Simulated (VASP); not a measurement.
OSZICAR of a VASP run on MgSe (relaxed from the rock salt structure, space group Fm-3m):

OSZICAR:
```
       N       E                     dE             d eps       ncg     rms          rms(c)
DAV:   1     0.244182690500E+02    0.24418E+02   -0.36752E+03   584   0.795E+02
DAV:   2    -0.691054890555E+01   -0.31329E+02   -0.30455E+02   704   0.107E+02
DAV:   3    -0.765540383357E+01   -0.74485E+00   -0.74485E+00   656   0.231E+01
DAV:   4    -0.765727863613E+01   -0.18748E-02   -0.18748E-02   944   0.129E+00
DAV:   5    -0.765728024175E+01   -0.16056E-05   -0.16056E-05   648   0.271E-02    0.367E+00
DAV:   6    -0.745192448553E+01    0.20536E+00   -0.33745E-01   624   0.299E+00    0.243E+00
DAV:   7    -0.740606742476E+01    0.45857E-01   -0.19147E-01   696   0.232E+00    0.100E+00
DAV:   8    -0.740468761478E+01    0.13798E-02   -0.43370E-03   648   0.483E-01    0.173E-01
DAV:   9    -0.740468429483E+01    0.33199E-05   -0.46245E-05   840   0.649E-02    0.103E-01
DAV:  10    -0.740468539839E+01   -0.11036E-05   -0.32803E-05   704   0.333E-02    0.342E-02
DAV:  11    -0.740468395868E+01    0.14397E-05   -0.71467E-06   632   0.147E-02    0.464E-03
DAV:  12    -0.740468396687E+01   -0.81925E-08   -0.12502E-07   384   0.300E-03
   1 F= -.15963239E+01 E0= -.15963239E+01  d E =-.159632E+01
```

Q: Which electronic solver shows in the log?

A: It is blocked Davidson (ALGO = Normal, or the opening steps of other solvers). The INCAR had ALGO = Normal.

Q: Can the final energy be trusted as converged?

A: The calculation finished and met its thresholds. It stopped with EDIFF = 1E-6, NELM = 100, NSW = 40 and EDIFFG = -0.02 after 1 ionic step (PBEsol GGA, plane waves, VASP's PBE PAW potentials (set 64)).

The structure was generated: MgSe was put into the rock salt type (Fm-3m), which need not be its known phase. It was relaxed first under an external pressure of 30 GPa, and this run keeps that pressure. The F and E0 of the last line are therefore enthalpies, with the pV term included; the electronic energy is the -7.4047 eV of the last DAV line.
